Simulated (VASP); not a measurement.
Level of theory: PBE GGA with D3 dispersion (Becke-Johnson damping), VASP's PBE PAW potentials (set 64) (plane waves; VASP 6.6.1).

Input for VASP

### POSCAR
```
MoSe2
1
    3.2777337861     0.0000000000    -0.0000000000
   -1.6388668931     2.8386011424     0.0000000000
   -0.0000000000     0.0000000000    12.7346950888
Mo Se
2 4
Direct
  0.6666670000   0.3333330000   0.7500000000
  0.3333330000   0.6666670000   0.2500000000
  0.6666670000   0.3333330000   0.3817887508
  0.3333330000   0.6666670000   0.8817887508
  0.3333330000   0.6666670000   0.6182112492
  0.6666670000   0.3333330000   0.1182112492
```

KPOINTS:
```
Automatic mesh
0
Gamma
7 7 2
0 0 0
```

### INCAR
```
LWAVE  =  F
SIGMA  =  0.05
NSW  =  60   ! most ionic steps
ALGO  =  Normal   ! blocked Davidson
LASPH  =  T
EDIFFG  =  -0.02
LCHARG  =  F
ISIF  =  3
ENCUT  =  480   ! plane-wave cut-off (eV)
EDIFF  =  1E-6   ! SCF stop (eV)
LREAL  =  F   ! projection in real space or not
IVDW  =  12
NELM  =  100
SYSTEM  =  MoSe2
LMAXMIX  =  4   ! l cut-off of mixed one-centre charges
IBRION  =  2   ! conjugate gradients
GGA  =  PE
PREC  =  Accurate
ISMEAR  =  0
```

POTCAR, in this order: Mo_sv Se (PBE.64 set). Program: vasp_std.

The run wrote:

OUTCAR:
```
 ion  position               nearest neighbor table
   1  0.667  0.333  0.750-   4 2.53   5 2.53   4 2.53   5 2.53   4 2.53   5 2.53
   2  0.333  0.667  0.250-   3 2.53   6 2.53   3 2.53   6 2.53   3 2.53   6 2.53
   3  0.667  0.333  0.382-   2 2.53   2 2.53   2 2.53
   4  0.333  0.667  0.882-   1 2.53   1 2.53   1 2.53
   5  0.333  0.667  0.618-   1 2.53   1 2.53   1 2.53
   6  0.667  0.333  0.118-   2 2.53   2 2.53   2 2.53
  LATTYP: Found a hexagonal cell.
 ALAT       =     3.2777337861
 C/A-ratio  =     3.8852133577
 Subroutine PRICEL returns:
 Original cell was already a primitive cell.
 Subroutine GETGRP returns: Found 24 space group operations
The static configuration has the point symmetry D_3d.
 The point group associated with its full space group is D_6h.
The dynamic configuration has the point symmetry D_3d.
 Subroutine INISYM returns: Found 24 space group operations
 Subroutine IBZKPT returns following result:
 Found     16 irreducible k-points:

 Following reciprocal coordinates:
            Coordinates               Weight
  0.000000  0.000000  0.000000      1.000000
  0.142857  0.000000  0.000000      6.000000
  0.285714  0.000000  0.000000      6.000000
  0.428571  0.000000  0.000000      6.000000
  0.142857  0.142857  0.000000      6.000000
  0.285714  0.142857  0.000000     12.000000
  0.428571  0.142857  0.000000      6.000000
  0.285714  0.285714  0.000000      6.000000
  0.000000  0.000000  0.500000      1.000000
  0.142857  0.000000  0.500000      6.000000
  0.285714  0.000000  0.500000      6.000000
  0.428571  0.000000  0.500000      6.000000
  0.142857  0.142857  0.500000      6.000000
  0.285714  0.142857  0.500000     12.000000
  0.428571  0.142857  0.500000      6.000000
  0.285714  0.285714  0.500000      6.000000
   k-points           NKPTS =     16   k-points in BZ     NKDIM =     16   number of bands    NBANDS=     31
   number of dos      NEDOS =    301   number of ions     NIONS =      6
...
```

**OSZICAR**
```
       N       E                     dE             d eps       ncg     rms          rms(c)
DAV:   1     0.422568255365E+03    0.42257E+03   -0.28072E+04  1120   0.148E+03
DAV:   2    -0.161050342468E+02   -0.43867E+03   -0.42901E+03  1219   0.372E+02
DAV:   3    -0.412368570045E+02   -0.25132E+02   -0.24779E+02  1292   0.742E+01
DAV:   4    -0.417410705017E+02   -0.50421E+00   -0.50202E+00  1190   0.102E+01
DAV:   5    -0.417526737973E+02   -0.11603E-01   -0.11597E-01  1314   0.139E+00    0.252E+01
DAV:   6    -0.405453640359E+02    0.12073E+01   -0.16305E+01  1073   0.206E+01    0.757E+00
DAV:   7    -0.401743171355E+02    0.37105E+00   -0.10349E+01  1107   0.145E+01    0.685E+00
DAV:   8    -0.398108039325E+02    0.36351E+00   -0.15982E+00  1251   0.648E+00    0.171E+00
DAV:   9    -0.398155992248E+02   -0.47953E-02   -0.14677E-01  1331   0.186E+00    0.966E-01
DAV:  10    -0.398106361652E+02    0.49631E-02   -0.35282E-02  1229   0.105E+00    0.126E-01
DAV:  11    -0.398108529050E+02   -0.21674E-03   -0.99877E-04  1181   0.179E-01    0.569E-02
DAV:  12    -0.398108358859E+02    0.17019E-04   -0.29333E-04  1231   0.953E-02    0.143E-02
DAV:  13    -0.398108493324E+02   -0.13447E-04   -0.37026E-05  1167   0.333E-02    0.131E-02
DAV:  14    -0.398108496679E+02   -0.33549E-06   -0.79497E-06  1141   0.156E-02
   1 F= -.42684037E+02 E0= -.42684037E+02  d E =-.426840E+02
       N       E                     dE             d eps       ncg     rms          rms(c)
DAV:   1    -0.398076649421E+02    0.31844E-02   -0.11487E-01  1020   0.258E+00    0.662E-01
DAV:   2    -0.398047172636E+02    0.29477E-02   -0.36085E-02  1146   0.109E+00    0.227E-01
DAV:   3    -0.398034674075E+02    0.12499E-02   -0.11199E-02  1099   0.453E-01    0.130E-01
DAV:   4    -0.398032293225E+02    0.23809E-03   -0.11572E-03  1168   0.204E-01    0.283E-02
DAV:   5    -0.398032297566E+02   -0.43411E-06   -0.16561E-04  1252   0.663E-02    0.324E-02
DAV:   6    -0.398032323888E+02   -0.26322E-05   -0.29952E-05  1237   0.290E-02    0.660E-03
DAV:   7    -0.398032324450E+02   -0.56231E-07   -0.49248E-06  1037   0.134E-02
   2 F= -.42683823E+02 E0= -.42683823E+02  d E =0.213720E-03
       N       E                     dE             d eps       ncg     rms          rms(c)
DAV:   1    -0.398096669531E+02   -0.64346E-02   -0.41359E-02  1006   0.155E+00    0.394E-01
DAV:   2    -0.398086220305E+02    0.10449E-02   -0.13333E-02  1132   0.662E-01    0.139E-01
DAV:   3    -0.398081446175E+02    0.47741E-03   -0.41501E-03  1115   0.275E-01    0.781E-02
DAV:   4    -0.398080548658E+02    0.89752E-04   -0.41467E-04  1126   0.122E-01    0.169E-02
DAV:   5    -0.398080509321E+02    0.39337E-05   -0.62114E-05  1239   0.400E-02    0.190E-02
DAV:   6    -0.398080476419E+02    0.32902E-05   -0.10153E-05  1102   0.170E-02    0.388E-03
DAV:   7    -0.398080470692E+02    0.57266E-06   -0.15032E-06   727   0.783E-03
   3 F= -.42684194E+02 E0= -.42684194E+02  d E =-.157625E-03
```

### OUTCAR
```
------------------------ aborting loop because EDIFF is reached ----------------------------------------
 Edisp (eV)   -2.87615
  FORCE on cell =-STRESS in cart. coord.  units (eV):
  Direction    XX          YY          ZZ          XY          YZ          ZX
  --------------------------------------------------------------------------------------
  Total       0.07014     0.07014     0.00854    -0.00000     0.00000     0.00000
  in kB       0.94942     0.94942     0.11557    -0.00000     0.00000     0.00000
  external pressure =        0.67 kB  Pullay stress =        0.00 kB
  volume of cell :      118.37
      direct lattice vectors                 reciprocal lattice vectors
     3.277348430  0.000000000  0.000000000     0.305124713  0.176163809  0.000000000
    -1.638674215  2.838267414 -0.000000000    -0.000000000  0.352327619  0.000000000
     0.000000000 -0.000000000 12.724824030    -0.000000000  0.000000000  0.078586548
  FREE ENERGIE OF THE ION-ELECTRON SYSTEM (eV)
  ---------------------------------------------------
  free  energy   TOTEN  =       -42.6841941822 eV

  energy  without entropy=      -42.6841941822  energy(sigma->0) =      -42.68419418

 reached required accuracy - stopping structural energy minimisation
```
(Selected blocks of OUTCAR.)

CONTCAR:
```
MoSe2
   1.00000000000000
     3.2773484303352332    0.0000000000000068    0.0000000000000000
    -1.6386742152176048    2.8382674143712086   -0.0000000000000000
     0.0000000000000000   -0.0000000000000000   12.7248240297616722
  Mo              Se
     2     4
Direct
     0.6666669999999968    0.3333330000000032    0.7500000000000000
     0.3333330000000032    0.6666669999999968    0.2500000000000000
     0.6666669999999968    0.3333330000000032    0.3817291979781620
     0.3333330000000032    0.6666669999999968    0.8817291979781620
     0.3333330000000032    0.6666669999999968    0.6182708020218380
     0.6666669999999968    0.3333330000000032    0.1182708020218380
```

The compound is MoSe2 in the 2H layered structure. This run relaxes it. Symmetry was kept, so distortions that lower it aren't found. The start is the result of an earlier pass.
